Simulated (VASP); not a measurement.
These are vdW-DF-cx, VASP's PBE PAW potentials (set 64) (plane waves; VASP) values and carry that method's errors.

The input files of a VASP run:

POSCAR:
```
Li2S
1.0
  0.0000000000   2.8224932492   2.8224932492
  2.8224932492   0.0000000000   2.8224932492
  2.8224932492   2.8224932492   0.0000000000
Li S
2 1
Direct
  0.2500000000   0.2500000000   0.2500000000
  0.7500000000   0.7500000000   0.7500000000
  0.0000000000   0.0000000000   0.0000000000
```

File KPOINTS:
```
Automatic mesh
0
Gamma
7 7 7
0 0 0
```

INCAR:
```
SYSTEM = Li2S
PREC = Accurate
ENCUT = 520
EDIFF = 1E-7
NELM = 100
ALGO = Normal
LREAL = .FALSE.
LASPH = .TRUE.
ISMEAR = 0
SIGMA = 0.05
GGA = CX
LUSE_VDW = .TRUE.
AGGAC = 0.0
LWAVE = .FALSE.
LCHARG = .FALSE.
ISIF = 2
```

POTCAR, in this order: Li_sv S (PBE.64 set). Program: vasp_std.

The resulting files:

### OSZICAR
```
       N       E                     dE             d eps       ncg     rms          rms(c)
DAV:   1     0.402469437055E+02    0.40247E+02   -0.58136E+03   400   0.117E+03
DAV:   2    -0.291240062931E+01   -0.43159E+02   -0.41723E+02   498   0.196E+02
DAV:   3    -0.892689729519E+01   -0.60145E+01   -0.59960E+01   716   0.568E+01
DAV:   4    -0.910922939587E+01   -0.18233E+00   -0.18222E+00   590   0.124E+01
DAV:   5    -0.911288396973E+01   -0.36546E-02   -0.36542E-02   638   0.143E+00    0.397E+00
DAV:   6    -0.881125556383E+01    0.30163E+00   -0.65670E-01   422   0.373E+00    0.303E+00
DAV:   7    -0.879209496609E+01    0.19161E-01   -0.18970E-01   560   0.229E+00    0.185E+00
DAV:   8    -0.880065031167E+01   -0.85553E-02   -0.32759E-02   516   0.132E+00    0.630E-01
DAV:   9    -0.879986234515E+01    0.78797E-03   -0.25563E-03   518   0.304E-01    0.217E-01
DAV:  10    -0.880030507035E+01   -0.44273E-03   -0.10020E-03   428   0.209E-01    0.120E-01
DAV:  11    -0.880030823326E+01   -0.31629E-05   -0.39933E-05   568   0.555E-02    0.360E-02
DAV:  12    -0.880031403783E+01   -0.58046E-05   -0.81708E-06   448   0.229E-02    0.322E-03
DAV:  13    -0.880031393471E+01    0.10311E-06   -0.11869E-06   636   0.791E-03    0.603E-03
DAV:  14    -0.880031369757E+01    0.23715E-06   -0.12587E-07   340   0.336E-03    0.153E-03
DAV:  15    -0.880031376525E+01   -0.67683E-07   -0.29083E-08   234   0.169E-03
   1 F= -.88003138E+01 E0= -.88003138E+01  d E =-.150380E-11
```

OUTCAR:
```
------------------------ aborting loop because EDIFF is reached ----------------------------------------
  FORCE on cell =-STRESS in cart. coord.  units (eV):
  Direction    XX          YY          ZZ          XY          YZ          ZX
  --------------------------------------------------------------------------------------
  Total        0.3853530      0.3853530      0.3853530     -0.0000000      0.0000000     -0.0000000
  in kB       13.7290525     13.7290525     13.7290525     -0.0000000      0.0000000     -0.0000000
  external PRESSURE =      13.7290525 kB  Pullay stress =       0.0000000 kB
  volume of cell :       44.97
      direct lattice vectors                 reciprocal lattice vectors
     0.000000000  2.822493249  2.822493249    -0.177148342  0.177148342  0.177148342
     2.822493249  0.000000000  2.822493249     0.177148342 -0.177148342  0.177148342
     2.822493249  2.822493249  0.000000000     0.177148342  0.177148342 -0.177148342
 POSITION                                       TOTAL-FORCE (eV/Angst)
 -----------------------------------------------------------------------------------
      1.41125      1.41125      1.41125        -0.000000     -0.000000      0.000000
      4.23374      4.23374      4.23374        -0.000000     -0.000000     -0.000000
      0.00000      0.00000      0.00000         0.000000      0.000000      0.000000
 -----------------------------------------------------------------------------------
    total drift:                                0.000000     -0.000000      0.000000
  FREE ENERGIE OF THE ION-ELECTRON SYSTEM (eV)
  ---------------------------------------------------
  free  energy   TOTEN  =        -8.8003137652 eV

  energy  without entropy=       -8.8003137652  energy(sigma->0) =       -8.80031377
```
(Selected blocks of OUTCAR.)

The compound is Li2S in the antifluorite structure. This cell is one point of a volume scan, at 0.97 of the reference volume.
